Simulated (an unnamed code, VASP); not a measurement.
# TiSe2 in two plane-wave programs, part 2 of 2

One calculation is typed for both programs; each brings its own data sets. How far apart do they land? The cell is taken from a series of runs on this material, whose earlier steps may have relaxed, scaled, displaced or heated it; both programs get it as it stands.

VASP 6.6.1 and the unnamed code.

So far: The structure; VASP: zone-centre phonons, PBEsol.

## Step 3: unnamed code: zone-centre phonons, PBEsol

Level of this step: the unnamed code beside VASP: Kohn-Sham DFT, plane waves, PBEsol (unnamed code).

The unnamed code runs on its PAW soft_1 files.

The same cell, functional, mesh and smearing now go to the unnamed code, which takes its cutoff from its data sets.

Contents of input.yaml:

```yaml
crystal:
  lattice:
    - [3.6046609184, 0.0, 0.0]
    - [-1.8023304592, 3.0016614687, 0.0]
    - [0.0, 0.0, 29.9272]
  atoms:
    - { symbol: Ti, position: [0.0, 0.0, 0.3341441899] }
    - { symbol: Se, position: [0.3362365638, 0.6724731277, 0.3849621995] }
    - { symbol: Se, position: [0.6637634362, 0.3275268723, 0.2833261803] }
  periodic: [true, true, false]
kpoints:
  mp_grid: { grid: [15, 15, 1] }
hamiltonian:
  xc: pbesol
  pseudopotentials: { kind: paw, paw: { folder: soft_1 }, xc_functional: pbe }
scf:
  occupations: { method: methfessel_paxton, width: 0.2 }
output:
  eigenvalues: true
phonons:
  method: dfpt
```

Run with:

```console
dft run input.yaml --threads 4 --pin off --max-ram 16384MiB --backend cpu --events-out ev --progress --plain --runs-dir out
```

Numbers of over 12 decimals in the logs are rounded to 6 here.

The program printed:

```text
Warning: crystal.symmetry: narrowed to the stabiliser of the run's FFT grids — unitary ops 4 → 2. A phonons.method: dfpt run fills in the rows of the dynamical matrix that it does not solve by its symmetry operations, which is exact only for operations that map its FFT grids onto themselves: filled in by any other, the frequencies could depend on the order in which like atoms are typed, or, by more than the grids' own error, on where the crystal sits among the grids' points. Excluded: 2 operations. The run can therefore solve more perturbations, solve them on more k-points, or both, and cost more. [rest of the remark cut]
Engine: dft, aarch64-unknown-linux-gnu
Pseudopotentials: kind: paw
Pseudopotential: Ti, paw, valence charge 12, recommended cutoff 420 eV (normal), soft_1/Ti.paw
Pseudopotential: Se, paw, valence charge 16, recommended cutoff 420 eV (normal), soft_1/Se.paw
Functional definition: PBEsol
  exchange = pbesol_x
  correlation = pbesol_c
Crystal: 3 atoms, lattice volume = 323.811 Å³
Basis set: ecut = 420 eV, 6285 PW (Γ), exchange–correlation on 60×60×432 points (8 copies of the dense FFT grid, shifted against one another)
Bands: 27, of which v1, the nominal top of the filled ones, is band 22 counted from 1 (21 counted from 0)
Symmetry: 4 space group operations
k-points: 64 of 225 (irreducible under 2 space group operations, time reversal used)
Non-local potential: Ti, projectors of the file, l = 0: 3, l = 1: 2, l = 2: 3, l = 3: 1
Non-local potential: Se, projectors of the file, l = 0: 2, l = 1: 2, l = 2: 3, l = 3: 1
PAW form: soft (Blöchl's): semilocal exchange-correlation on the pseudo side does not see the compensation charge
PAW frozen core: Ti, regenerated for the run's functional, and the local potential with it (the file was generated under x = pbe(κ = 0.804, μ = 0.219515), c = pbe(β = 0.066725))
PAW frozen core: Se, regenerated for the run's functional, and the local potential with it (the file was generated under x = pbe(κ = 0.804, μ = 0.219515), c = pbe(β = 0.066725))
PAW one-centre angular grid: Ti, 590 points (default); XC on 64 Gauss nodes
PAW one-centre angular grid: Se, 590 points (default); XC on 64 Gauss nodes
Initial density: superposition of atomic densities (neutral atoms: chi_scale 0, normalization atom)
Initial wavefunctions: pseudopotential atomic-orbital guess
Functional: x = pbesol(κ = 0.804, μ = 0.123457), c = pbesol(β = 0.046)
SCF iter   1: F=—  HF=-13326.229191 eV  |F-HF|=—  |Δ(HF+E_count)|=         —  Δρ=2.38e-2  dr2=2.23e0  ethr=3.10e-3  ⟨swp⟩=11.1  Hψ=9995  notcnv=0
preconditioner: auto → LDOS  [insulator: Δε(μ)=0.180 eV  Ē_g=7.647 eV  σ=0.200 eV  W_gap=0.65  n_scr=18 (ndim 8)  ℏωp=8.3 eV  f_vac=0.767  D(μ)=0.31/eV (n_scr^D=2)  ε∞_Penn≈2.2  β→1.0]
SCF iter   2: F=—  HF=-13327.325933 eV  |F-HF|=—  |Δ(HF+E_count)|=    1.10e0  S|Δr|=    0.00e0  Δρ=5.40e-2  dr2=1.31e1  ethr=3.10e-3  ⟨swp⟩=4.4  Hψ=4926  notcnv=0  defer=6  recentre
SCF iter   3: F=—  HF=-13325.724152 eV  |F-HF|=—  |Δ(HF+E_count)|=    1.60e0  S|Δr|=    0.00e0  Δρ=1.04e-2  dr2=4.49e-1  ethr=3.10e-3  ⟨swp⟩=4.0  Hψ=4460  notcnv=0  defer=6
SCF iter   4: F=—  HF=-13325.648451 eV  |F-HF|=—  |Δ(HF+E_count)|=   7.57e-2  S|Δr|=    0.00e0  Δρ=2.06e-3  dr2=1.81e-2  ethr=1.02e-3  ⟨swp⟩=2.6  Hψ=3027  notcnv=0  defer=4
SCF iter   5: F=—  HF=-13325.641123 eV  |F-HF|=—  |Δ(HF+E_count)|=   7.33e-3  S|Δr|=    0.00e0  Δρ=2.73e-4  dr2=2.34e-4  ethr=4.11e-5  ⟨swp⟩=3.0  Hψ=2832  notcnv=0  defer=4
SCF iter   6: F=—  HF=-13325.641175 eV  |F-HF|=—  |Δ(HF+E_count)|=   5.22e-5  S|Δr|=    0.00e0  Δρ=7.46e-5  dr2=2.03e-5  ethr=5.32e-7  ⟨swp⟩=3.6  Hψ=4176  notcnv=0  defer=4
SCF iter   7: F=—  HF=-13325.641171 eV  |F-HF|=—  |Δ(HF+E_count)|=   4.24e-6  S|Δr|=    0.00e0  Δρ=2.85e-5  dr2=2.65e-6  ethr=4.60e-8  ⟨swp⟩=3.4  Hψ=3870  notcnv=0  defer=4
SCF iter   8: F=—  HF=-13325.641230 eV  |F-HF|=—  |Δ(HF+E_count)|=   5.96e-5  S|Δr|=    0.00e0  Δρ=5.51e-6  dr2=1.22e-7  ethr=6.01e-9  ⟨swp⟩=2.5  Hψ=2827  notcnv=0  defer=4
SCF iter   9: F=—  HF=-13325.641230 eV  |F-HF|=—  |Δ(HF+E_count)|=   3.09e-8  S|Δr|=    0.00e0  Δρ=4.51e-7  dr2=8.47e-10  ethr=2.78e-10  ⟨swp⟩=2.6  Hψ=2973  notcnv=0  defer=4
SCF iter  10: F=—  HF=-13325.641230 eV  |F-HF|=—  |Δ(HF+E_count)|=  9.57e-10  S|Δr|=    0.00e0  Δρ=1.24e-7  dr2=2.55e-11  ethr=1.93e-12  ⟨swp⟩=3.5  Hψ=3571  notcnv=0  defer=4
SCF iter  11: F=-13325.641230 eV  HF=-13325.641230 eV  |F-HF|=1.09e-11  |Δ(HF+E_count)|=   1.82e-9  S|Δr|=    0.00e0  Δρ=3.38e-8  dr2=5.37e-12  ethr=1.00e-12  ⟨swp⟩=13.0  Hψ=11757  notcnv=0
SCF 1 converged in 11 iterations: F = -13325.641230 eV  dr2 = 5.37e-12
  greatest PAW one-centre occupation: 1.000 electrons in one spin orbital (limit 2), on the Se atom at site 2 (counted from 0), in its partial waves of l = 2
DFPT response loops at Γ: preconditioner auto → none (partly filled bands, converged f_vac=0.774); β = 0.50; Broyden in place of MSR1
SCF converged after 11 iterations
Stability not checked: this state was not tested for a lower state beside it, because cold or Methfessel-Paxton smearing, or corrected tetrahedra, fill the levels in a way that the test cannot read (fill_not_monotonic; see scf.lower_state_search)
Free energy (F): -13325.641230 eV
Harris-Foulkes:  -13325.641230 eV  (|F-HF|=1.09e-11)
Internal energy: -13325.643007 eV  (E = F + TS)
E sigma→0 (E₀):  -13325.641675 eV
Entropy (-TS):   0.001777 eV (0.592 meV/atom)
Fermi energy:    -5.376748 eV
Step filling:    the computed levels leave a gap of 0.0083 eV = 0.0 smearing widths at the electron count; against every level under it full and every level over it empty, smearing changes F+E_penalty+E_count by -0.124 meV and its σ→0 estimate by -0.568 meV
--- Per-component energies (eV) ---
  E_band       = -1580.532353
  E_kinetic    = 500.617062
  E_local      = -101543.922815  (includes V_loc(G=0)·N_el)
  E_nonlocal   = -644.798161
  E_hartree    = 50491.678883
  E_xc         = -284.412528
  E_vxc        = -325.604531  (∫ρ·V_xc dr)
  E_paw        = -5188.777018  (= ΣΔE_a)
  E_vpaw       = -550.180612  (= ΣTr[D̂ρ^β])
  E_aug_tail   = -0.000809  (compensation charges beyond the density's cutoff)
  E_ewald      = 43341.816090
  E_core_change = 2.156288  (= ΣΔE_core)
  E_smearing   = 0.001777  (= −TS)
  E_closure    = -0.000000  (closes the sum)
  Σ components = -13325.641230   (vs F -13325.641230, Δ=0.00e0)
--- Band table (eV; the first three rows and the last of 64) ---
  k-point 0: bands = [... 18 lower, -7.5458, -6.7316, -5.0430, -5.0329, -4.8771, -4.7846, -4.5310, -1.8224, ... 1 higher]
  k-point 1: bands = [... 18 lower, -7.7579, -6.5353, -5.5019, -5.4655, -4.7289, -4.6032, -4.3132, -2.0127, ... 1 higher]
  k-point 2: bands = [... 18 lower, -7.7266, -6.4002, -6.2556, -5.9420, -4.7960, -4.2567, -4.0993, -2.4917, ... 1 higher]
  k-point 63: bands = [... 18 lower, -8.2736, -8.0468, -7.7254, -6.9722, -4.4960, -4.0315, -3.9139, -2.7773, ... 1 higher]
--- Phonons (Γ-DFPT): 9 representative perturbations + reference, on 64 of 225 k-points (Σ response iterations 45) ---
  ASR residual: 4.919e-5 → 0.000e0 eV/Å²; symmetrization residual: 6.301e-6 eV/Å²
  The last average, over the group as it would stand without the narrowing to the FFT grids, took up to 2.622e-6 eV/Å² of the zone centre's force constants
  ASR residual per site (eV/Å²): 4.92e-5 2.90e-5 3.04e-5
  Γ frequencies (cm⁻¹): 0.00 0.00 0.00 124.10 135.63 136.25 137.95 189.88 294.31
  non-analytic LO–TO correction: not included (Born effective charges unavailable; polar crystals: no LO–TO splitting at Γ)
```

Elapsed: 5.8 min, on 4 threads of Arm Neoverse N1, shared host; peak memory 2.2 GiB.

Reading the cycles: dr2 is the Hartree energy of the density residual (eV), the measure of convergence; HF is the Harris–Foulkes estimate of the energy, which meets the free energy F at convergence.

## Step 4: Differences

Known differences besides the potentials themselves: the unnamed code cuts the interaction across the vacuum, VASP repeats the sheet without a dipole correction; the data sets hold 44 valence electrons in the unnamed code (on its PAW soft_1 files) and 24 in VASP; the cutoff is 420 eV in the unnamed code and 500 eV in VASP; the unnamed code makes its cores anew for this functional, VASP keeps those of its PBE data sets. Total energies have different zeros and are not compared.

The two programs side by side:

| quantity | unnamed code | VASP | difference |
| --- | --- | --- | --- |
| optical mode 1 (cm⁻¹) | 124.1 | 127.0 | -2.29 % |
| optical mode 2 (cm⁻¹) | 135.6 | 136.0 | -0.29 % |
| optical mode 3 (cm⁻¹) | 136.2 | 138.3 | -1.50 % |
| optical mode 4 (cm⁻¹) | 137.9 | 141.8 | -2.71 % |
| optical mode 5 (cm⁻¹) | 189.9 | 190.3 | -0.21 % |
| optical mode 6 (cm⁻¹) | 294.3 | 295.1 | -0.28 % |

Modes are paired by rising frequency, not by their patterns, so a pair may set unlike modes beside each other; they are those without the splitting of longitudinal modes. Where the cell holds vacuum, a pressure given here is an average over it and none of the material.

## Step 5: Outcome

```yaml
r_m_s_difference_of_the_optical_zone_centre_modes_each_program_s_sorted_by_frequency_zone_centre_phonons_pbesol: 2.2 cm⁻¹
difference_in_optical_mode_4_zone_centre_phonons_pbesol: -2.7 %
```

**Reading.** The r.m.s. difference of the optical zone-centre modes, each program's sorted by frequency is 2.2 cm⁻¹ (zone-centre phonons, PBEsol). The data sets hold unlike numbers of valence electrons (44 in the unnamed code and 24 in VASP), so part of the differences may come from the potentials. Among the rows given in per cent, the largest difference of the zone-centre phonons, PBEsol pair is in optical mode 4, -2.7 %. How closely two codes agree says nothing of how well the functional describes the real material.

[Lines on the potential files, build, host, timing and source positions are cut from VASP's logs without a mark.]

[Logs are printed without paths, hosts, clocks, repeated set-up lines and the standing remarks that a program may print on its own settings, such as how far it seeks lower states.]

[Hosts, paths, dates, database ids (printed as entryN), source tags and the programs' standing remarks are cut or masked in the printed files.]

[VASP runs that did not converge can be left out without a line of their own.]
